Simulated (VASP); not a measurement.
MgS (rock salt):

```xyz
2
Lattice="0.0000 2.6000 2.6000 2.6000 0.0000 2.6000 2.6000 2.6000 0.0000" Properties=species:S:1:pos:R:3 pbc="T T T"
Mg     0.0000     0.0000     0.0000
S      2.6000     2.6000     2.6000
```

The lowest empty band near X, direction across the valley's axis, from PBE with spin-orbit coupling in VASP (PAW); its two spin partners are averaged. The gap over the points computed is 2.75 eV, and the next band on that side lies 1.61 eV away at the edge.

Settings: 400 eV cut-off, 10×10×10 Γ-centred mesh, Gaussian smearing of 0.050 eV, potentials Mg S.

| distance from the edge in k (1/Å) | distance in energy (meV) |
|---|---|
| 0.018 | 4.3 |
| 0.025 | 8.2 |
| 0.035 | 16.0 |
| 0.050 | 32.5 |
| 0.070 | 63.4 |

**Question.** Fit E(1 + αE) = ħ²k²/2m* (ħ²/2m0 = 3.810 eV Å²) and predict the row at 0.095 1/Å.

**Answer.** The rows don't resolve α, so a parabola serves: the electron mass is m* = 0.294 m0, and so 117.0 meV. The run gave 115.9 meV, -1.1 meV from the fit.

Left out are points under 3 meV from the edge, since the levels carry 0.1 meV, and points farther than half the way to the next band.

The compound is MgS in the rock salt structure. The cell was not relaxed at this level.
